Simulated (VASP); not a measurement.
VASP, PAW. Cohesive energy of MnO$_{2}$ (rutile) (static; atoms at Hund's-rule spin).

| level | cohesive energy (eV/atom) |
|---|---|
| PBEsol | 5.48 |

Question: Estimate the cohesive energy from RPBE, PBE, PW91.

Answer: 
```
Property         Value
--------  ------------
RPBE      4.48 eV/atom
PBE       5.00 eV/atom
PW91      5.19 eV/atom
```

Only levels that ran to the end are used. Left out are those held back, those with too coarse a band path, GW runs whose mesh misses a band edge, hybrids' fits of cells that aren't cubic and levels without matching references; a question may draw on a part of the rest.
